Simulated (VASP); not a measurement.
VASP input:

**INCAR**
```
SYSTEM = K2S
PREC = Accurate
ENCUT = 520
EDIFF = 1E-6
NELM = 60
ALGO = Normal
LREAL = .FALSE.
LASPH = .TRUE.
ISMEAR = 0
SIGMA = 0.05
GGA = PE
LWAVE = .FALSE.
LCHARG = .FALSE.
ISIF = 2
```

File KPOINTS:
```
Automatic mesh
0
Gamma
4 4 4
0 0 0
```

File POSCAR:
```
K2S
1
    0.0000000000     3.7050000000     3.7050000000
    3.7050000000     0.0000000000     3.7050000000
    3.7050000000     3.7050000000     0.0000000000
K S
2 1
Direct
  0.2500000000   0.2500000000   0.2500000000
  0.7500000000   0.7500000000   0.7500000000
  0.0000000000   0.0000000000   0.0000000000
```

POTCAR, in this order: S K_sv (PBE.64 set). Program: vasp_std.

Output

standard output:
```
 POSCAR found type information on POSCAR K S
 POSCAR found :  2 types and       3 ions
 Reading from existing POTCAR
 Reading from existing POTCAR
 WARNING: type information on POSCAR and POTCAR are incompatible
 POTCAR overwrites the type information in POSCAR
 typ   1 type information:  K  S
 WARNING: type information on POSCAR and POTCAR are incompatible
 POTCAR overwrites the type information in POSCAR
 typ   2 type information:  S  K
 LDA part: xc-table for (Slater+PW92), standard interpolation
 POSCAR, INCAR and KPOINTS ok, starting setup
 WAVECAR not read
 entering main loop
       N       E                     dE             d eps       ncg     rms          rms(c)
DAV:   1     0.123932474321E+03    0.12393E+03   -0.87589E+03   224   0.125E+03
DAV:   2     0.540377167913E+00   -0.12339E+03   -0.12202E+03   316   0.268E+02
DAV:   3    -0.727407610976E+01   -0.78145E+01   -0.77690E+01   242   0.645E+01
DAV:   4    -0.769200883712E+01   -0.41793E+00   -0.41770E+00   448   0.122E+01
DAV:   5    -0.769406183551E+01   -0.20530E-02   -0.20530E-02   296   0.878E-01    0.438E+00
DAV:   6    -0.769602309184E+01   -0.19613E-02   -0.16266E-02   314   0.916E-01    0.266E+00
DAV:   7    -0.770901869020E+01   -0.12996E-01   -0.28640E-02   278   0.128E+00    0.147E-01
DAV:   8    -0.771097816891E+01   -0.19595E-02   -0.34407E-03   336   0.437E-01    0.630E-02
DAV:   9    -0.771164776406E+01   -0.66960E-03   -0.33366E-04   284   0.132E-01    0.368E-02
DAV:  10    -0.771189680222E+01   -0.24904E-03   -0.26621E-04   296   0.989E-02    0.107E-02
DAV:  11    -0.771190602449E+01   -0.92223E-05   -0.92583E-06   308   0.257E-02    0.878E-03
DAV:  12    -0.771190799806E+01   -0.19736E-05   -0.19384E-06   258   0.115E-02    0.460E-03
DAV:  13    -0.771190885742E+01   -0.85936E-06   -0.10659E-06   258   0.829E-03
   1 F= -.77119089E+01 E0= -.77016773E+01  d E =-.204631E-01
```

### OUTCAR
```
------------------------ aborting loop because EDIFF is reached ----------------------------------------
  FORCE on cell =-STRESS in cart. coord.  units (eV):
  Direction    XX          YY          ZZ          XY          YZ          ZX
  --------------------------------------------------------------------------------------
  Total       -1.4852841     -1.4852841     -1.4852841     -0.0000000     -0.0000000      0.0000000
  in kB      -23.3951318    -23.3951318    -23.3951318     -0.0000000     -0.0000000      0.0000000
  external PRESSURE =     -23.3951318 kB  Pullay stress =       0.0000000 kB
  volume of cell :      101.72
      direct lattice vectors                 reciprocal lattice vectors
     0.000000000  3.705000000  3.705000000    -0.134952767  0.134952767  0.134952767
     3.705000000  0.000000000  3.705000000     0.134952767 -0.134952767  0.134952767
     3.705000000  3.705000000  0.000000000     0.134952767  0.134952767 -0.134952767
  FREE ENERGIE OF THE ION-ELECTRON SYSTEM (eV)
  ---------------------------------------------------
  free  energy   TOTEN  =        -7.7119088574 eV

  energy  without entropy=       -7.6914457400  energy(sigma->0) =       -7.70167730
```
(Selected blocks of OUTCAR.)

Read input and log: which fault does this run have?
A) the mesh has unequal divisions along equivalent axes and breaks the lattice's symmetry
B) IBRION is misspelt, so VASP ignores the line and takes its default
C) NBANDS is too small to hold all electrons
D) POTCAR lists the elements in another order than POSCAR

D, POTCAR lists the elements in another order than POSCAR. The run ends without an error. Against the sound run, the pressure drops by 2.78 GPa; the band gap decreases by 2.37 eV.

To mend it, use POTCAR K_sv S of the PBE.64 set.

The mended run (PBE GGA, plane waves, VASP's PBE PAW potentials (set 64)) converges, and its OSZICAR ends with
```
   1 F= -.94170538E+01 E0= -.94170538E+01  d E =-.297787E-18
```

The compound is K2S in the antifluorite structure. The cell was not relaxed at this level. The electron count is odd and the run is not spin-polarised, which forces a metal.
